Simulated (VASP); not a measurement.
Here is a VASP 6.6.1 calculation.

File INCAR:

```
  PREC = Accurate
  ENCUT = 520
  EDIFF = 1E-6
  ISMEAR = -1
  SIGMA = 0.05
  LREAL = False
  LASPH = True
  NELM = 100
  ALGO = Normal
  ISIF = 2
  LWAVE = False
  LCHARG = False
  ISPIN = 2
  MAGMOM = 1 1 1 1 1 0 0
  LORBIT = 11
  LMAXMIX = 4
  GGA = RE
  LUSE_VDW = True
  AGGAC = 0.0
  NBANDS = 42
```

KPOINTS

```
Automatic mesh
0
Gamma
  12 12 1
```

File POSCAR:

```
Ni5C2
1.0
    2.4920000000      0.0000000000      0.0000000000
   -1.2460000000      2.1581353062      0.0000000000
    0.0000000000      0.0000000000     23.0860000000
Ni C
5 2
Direct
    0.0000000000      0.0000000000      0.2815559213
    0.3333333333      0.6666666667      0.3696612666
    0.6666666667      0.3333333333      0.4577666118
    0.0000000000      0.0000000000      0.5458719570
    0.3333333333      0.6666666667      0.6339773023
    0.3333333333      0.6666666667      0.7184440787
    0.6666666667      0.3333333333      0.7184440787
```

Potentials or basis: VASP PAW PBE potentials, release 64 (Ni, C).

Run with:

```sh
$ cat potpaw_PBE.64/Ni/POTCAR potpaw_PBE.64/C/POTCAR > POTCAR
$ mpirun -np 1 vasp_std > vasp.out
```

(1) Estimate the net moment.

(2) What does it give for the site moments?

(3) What does it give for the band gap on the k mesh?

## Answers

(1) 2.75 μB per cell.

(2) Ni +0.61, +0.64, +0.59, +0.53, +0.41; C -0.02, +0.04 μB.

(3) none (metal or under the smearing width).

Cost: the vdW-DF single point behind this (7 atoms in its input) took 16 min of wall time on one MPI rank of Intel Xeon Platinum 8488C (Sapphire Rapids). The host was shared, so the time is rough.
